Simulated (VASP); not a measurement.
Here is the system:

```xyz
5
Lattice="4.2584 0.0000 0.0000 -2.1292 3.6879 0.0000 0.0000 0.0000 7.3046" Properties=species:S:1:pos:R:3 pbc="T T T"
Sr     0.0000     0.0000     0.0000
Zn     2.1292     1.2293     2.7105
Zn     0.0000     2.4586     4.5942
As     2.1292     1.2293     5.3280
As     0.0000     2.4586     1.9766
```

Level of theory: PBE GGA, VASP's PBE PAW potentials (set 64) (plane waves; VASP 6.6.1). Settings: 400 eV cut-off, Gaussian smearing of 0.050 eV, potentials Sr_sv Zn As.

### Question
Estimate the band gap (along the path) with the smallest direct gap where there is one.

### Answer

```
Property                               Result
------------------------------------  -------
band gap (along the path)             0.24 eV
smallest direct gap (along the path)  0.24 eV
```

The structure comes from a computed database's SrZn2As2 entry (P-3m1); how it stands against other phases isn't given here. It was relaxed first.
